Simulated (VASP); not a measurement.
# LiGeN (R3m) in VASP: relaxation of cell and atoms with PBE

Aim: the relaxation of cell and atoms of LiGeN with PBE.

Program: VASP 6.6.1. These are calculated values, not measurements. Logs are shortened: lines on timing, memory, paths and dates and some standing lists are left out, and cuts for length are marked.

**1. Starting point**

It takes space group R3m (No. 160, trigonal). The conventional cell has a = 3.200 Å, b = 3.200 Å, c = 13.200 Å, α = 90.00°, β = 90.00°, γ = 120.00°. Li (site symmetry 3m) has 3 N at 2.18 Å as nearest neighbours. Ge (site symmetry 3m) is surrounded by 3 N at 2.03 Å. N (site symmetry 3m) is surrounded by 3 Ge at 2.03 Å and 3 Li at 2.18 Å.

The cell was built by a generator and needn't be a form met in nature.

**2. Relaxation of cell and atoms, PBE**

Input file INCAR:

```
PREC     = Normal         # precision mode
ENCUT    = 520            # plane-wave cutoff, eV
EDIFF    = 1E-4           # SCF threshold, eV
ISMEAR   = 0              # smearing method
SIGMA    = 0.15           # smearing width, eV
LREAL    = False          # projectors in reciprocal space
LASPH    = True           # aspherical terms in the spheres
NELM     = 60             # most SCF steps
ALGO     = Fast           # electronic algorithm
ISIF     = 3              # what is computed and relaxed
LWAVE    = False          # write WAVECAR
LCHARG   = False          # write CHGCAR
GGA      = PE             # functional
IBRION   = 2              # ionic algorithm
NSW      = 24             # ionic steps
EDIFFG   = -0.08          # ionic threshold
```

Input file KPOINTS:

```
regular mesh
0
Gamma
  6 6 6
```

Input file POSCAR:

```
LiGeN
1.0
    1.6000000000      0.9237604300      4.4000000000
   -1.6000000000      0.9237604300      4.4000000000
    0.0000000000     -1.8475208600      4.4000000000
Li Ge N
1 1 1
Direct
    0.0000000000      0.0000000000      0.0000000000
    0.4840000000      0.4840000000      0.4840000000
    0.7540000000      0.7540000000      0.7540000000
```

Potentials or basis: VASP PAW PBE potentials, release 64 (Li_sv, Ge_d, N).

Launch:

```console
cat potpaw_PBE.64/Li_sv/POTCAR potpaw_PBE.64/Ge_d/POTCAR potpaw_PBE.64/N/POTCAR > POTCAR
mpirun -np 1 vasp_std > vasp.out
```

OUTCAR:

```text
PREC = Normal
   ENCUT = 520
   EDIFF = 1E-4
   ISMEAR = 0
   LREAL = False
   LASPH = True
   NELM = 60
   ISIF = 3
   GGA = PE
   IBRION = 2
   NSW = 24
   EDIFFG = -0.08

 ion  position               nearest neighbor table
   1  0.000  0.000  0.000-   3 2.18   3 2.18   3 2.18   2 2.71   2 2.71   2 2.71
   2  0.484  0.484  0.484-   3 2.03   3 2.03   3 2.03   1 2.71   1 2.71   1 2.71
   3  0.754  0.754  0.754-   2 2.03   2 2.03   2 2.03   1 2.18   1 2.18   1 2.18

  LATTYP: Found a trigonal (rhomboedric) cell.
 ALAT       =     4.7721413780
 COS(alpha) =     0.7751756443

  Lattice vectors:

 A1 = (   1.6000000000,   0.9237604300,   4.4000000000)
 A2 = (  -1.6000000000,   0.9237604300,   4.4000000000)
 A3 = (   0.0000000000,  -1.8475208600,   4.4000000000)

Analysis of symmetry for initial positions (statically):
=====================================================================
 Subroutine PRICEL returns:
 Original cell was already a primitive cell.

 Routine SETGRP: Setting up the symmetry group for a
 trigonal (rhombohedral) supercell.

 Subroutine GETGRP returns: Found  6 space group operations
 (whereof  6 operations were pure point group operations)
 out of a pool of 12 trial point group operations.

The static configuration has the point symmetry C_3v.

Analysis of symmetry for dynamics (positions and initial velocities):
=====================================================================
 Subroutine PRICEL returns:
 Original cell was already a primitive cell.

 Routine SETGRP: Setting up the symmetry group for a
 trigonal (rhombohedral) supercell.

 Subroutine GETGRP returns: Found  6 space group operations
 (whereof  6 operations were pure point group operations)
 out of a pool of 12 trial point group operations.

The dynamic configuration has the point symmetry C_3v.

 Subroutine INISYM returns: Found  6 space group operations
 (whereof  6 operations are pure point group operations),
 and found     1 'primitive' translations

----------------------------------------------------------------------------------------

                                     Primitive cell

  volume of cell :      39.0196

  direct lattice vectors                    reciprocal lattice vectors
     1.600000000  0.923760430  4.400000000     0.312500000  0.180421959  0.075757576
[... 126 lines left out ...]
   NGX = 17   NGY = 17   NGZ = 17

--------------------------------------- Ionic step        1  -------------------------------------------

 number of electron      22.0000001 magnetization

 Free energy of the ion-electron system (eV)
  ---------------------------------------------------
  ext. energy  EPLUGINS =         0.00000000
  ---------------------------------------------------
  free energy    TOTEN  =       -15.15481773 eV

  energy without entropy =      -15.15463231  energy(sigma->0) =      -15.15472502

------------------------ aborting loop because EDIFF is reached ----------------------------------------

  FORCE on cell =-STRESS in cart. coord.  units (eV):
  Direction    XX          YY          ZZ          XY          YZ          ZX
  --------------------------------------------------------------------------------------
  -------------------------------------------------------------------------------------
  Total       -2.0256920     -2.0256920      3.5759950      0.0000000     -0.0000000      0.0000000
  in kB      -83.1765164    -83.1765163    146.8331875      0.0000000     -0.0000000      0.0000000
  external PRESSURE =      -6.5066151 kB  Pullay stress =       0.0000000 kB
[... 92 lines left out ...]
  FREE ENERGIE OF THE ION-ELECTRON SYSTEM (eV)
  ---------------------------------------------------
  free  energy   TOTEN  =       -15.5148954084 eV

  energy  without entropy=      -15.5148954079  energy(sigma->0) =      -15.51489541

[... ionic steps 4 to 9 ...]

--------------------------------------- Ionic step       10  -------------------------------------------

 number of electron      21.9999975 magnetization

------------------------ aborting loop because EDIFF is reached ----------------------------------------
[... 69 lines left out ...]
--------------------------------------- Ionic step       12  -------------------------------------------

 number of electron      21.9999974 magnetization

 Free energy of the ion-electron system (eV)
  ---------------------------------------------------
  ext. energy  EPLUGINS =         0.00000000
  ---------------------------------------------------
  free energy    TOTEN  =       -15.60714390 eV

  energy without entropy =      -15.60714390  energy(sigma->0) =      -15.60714390

 E-fermi :   5.3516     XC(G=0): -10.2934

 val. band max:        4.5806524242   @ k =  -0.3333   0.5000   0.3333
 cond. band min:       6.1004622433   @ k =   0.5000   0.5000  -0.0000
 fundamental gap:      1.5198098192
 Fermi energy:         5.3515706212

 k-point     1 :       0.0000    0.0000    0.0000
  band No.  band energies     occupation
      1     -40.8238      2.00000
      2     -19.4861      2.00000
      3     -19.4861      2.00000
      4     -19.3793      2.00000
      5     -19.3456      2.00000
      6     -19.3456      2.00000
      7     -11.9103      2.00000
      8      -2.4855      2.00000
      9       2.0798      2.00000
     10       3.4513      2.00000
     11       3.4513      2.00000
     12       7.9691      0.00000
     13      11.7209      0.00000
     14      12.7570      0.00000
[... 401 lines left out ...]
      2     -19.5270      2.00000
      3     -19.4187      2.00000
      4     -19.3995      2.00000
      5     -19.3652      2.00000
      6     -19.3079      2.00000
      7      -9.4792      2.00000
      8      -3.3738      2.00000
      9       0.0581      2.00000
     10       0.7918      2.00000
     11       4.1202      2.00000
     12       7.1422      0.00000
     13      10.1584      0.00000
     14      10.7140      0.00000
     15      12.2980      0.00000

 [... further k-points ...]

------------------------ aborting loop because EDIFF is reached ----------------------------------------

  FORCE on cell =-STRESS in cart. coord.  units (eV):
  Direction    XX          YY          ZZ          XY          YZ          ZX
  --------------------------------------------------------------------------------------
  -------------------------------------------------------------------------------------
  Total       -0.2042455     -0.2042455     -0.0770743      0.0000000     -0.0000000      0.0000000
  in kB       -8.6774509     -8.6774509     -3.2745329      0.0000000     -0.0000000      0.0000000
  external PRESSURE =      -6.8764783 kB  Pullay stress =       0.0000000 kB
[... 18 lines left out ...]
  FREE ENERGIE OF THE ION-ELECTRON SYSTEM (eV)
  ---------------------------------------------------
  free  energy   TOTEN  =       -15.6071439012 eV

  energy  without entropy=      -15.6071439012  energy(sigma->0) =      -15.60714390

 reached required accuracy - stopping structural energy minimisation
```

OSZICAR:

```text
N       E                     dE             d eps       ncg     rms          rms(c)
DAV:   1     0.136856784414E+03    0.13686E+03   -0.11254E+04  1010   0.323E+03
DAV:   2    -0.128633536029E+01   -0.13814E+03   -0.13464E+03  1107   0.526E+02
DAV:   3    -0.167769206579E+02   -0.15491E+02   -0.15457E+02  1240   0.124E+02
[... 102 lines left out ...]
       N       E                     dE             d eps       ncg     rms          rms(c)
DAV:   1    -0.156079875888E+02   -0.85895E-03   -0.18990E-02  1240   0.239E+00    0.169E-01
RMM:   2    -0.156073197495E+02    0.66784E-03   -0.11096E-03  1058   0.456E-01    0.824E-02
RMM:   3    -0.156071679262E+02    0.15182E-03   -0.44587E-04   874   0.253E-01    0.271E-02
RMM:   4    -0.156071439012E+02    0.24025E-04   -0.53925E-05   630   0.105E-01
  12 F= -.15607144E+02 E0= -.15607144E+02  d E =-.395128E-02
```

CONTCAR:

```text
LiGeN
   1.00000000000000
     1.5064341326647990    0.8697401514282759    4.7971124589324718
    -1.5064341326647990    0.8697401514282759    4.7971124589324718
     0.0000000000000000   -1.7394803028565518    4.7971124589324718
  Li              Ge              N
     1     1     1
Direct
     0.9963990622142544    0.9963990622142544    0.9963990622142544
     0.4891754833080141    0.4891754833080141    0.4891754833080141
     0.7524254544777311    0.7524254544777311    0.7524254544777311

  0.00000000E+00  0.00000000E+00  0.00000000E+00
  0.00000000E+00  0.00000000E+00  0.00000000E+00
  0.00000000E+00  0.00000000E+00  0.00000000E+00
```

Run time: 84 s. Hardware: 1 thread of Intel Xeon Platinum 8488C (Sapphire Rapids), shared host; peak memory 0.17 GiB.

These settings aren't checked as converged: the numbers below hold their error.

Results:

- Free energy: -15.6071 eV
- Relaxed volume: 12.57 Å³/atom
- Relaxed cell: a = 5.103 Å, b = 5.103 Å, c = 5.103 Å, α = 34.34°, β = 34.34°, γ = 34.34°
- Space group after relaxing (to 0.05 Å): R3m (No. 160)
- Energy gained by relaxing: 150.8 meV/atom
- Ionic steps: 12
- Largest force after relaxing: 0.046 eV/Å
- Band gap on the k mesh: 1.52 eV, indirect (least direct gap 2.58 eV)

Caveat: the cutoff is under 1.25 times the usual one of these potentials, so pressure, stress and relaxed cells hold a basis-set (Pulay) error; the relaxation stopped at a loose force limit of 0.08 eV/Å, so its end isn't a converged minimum.
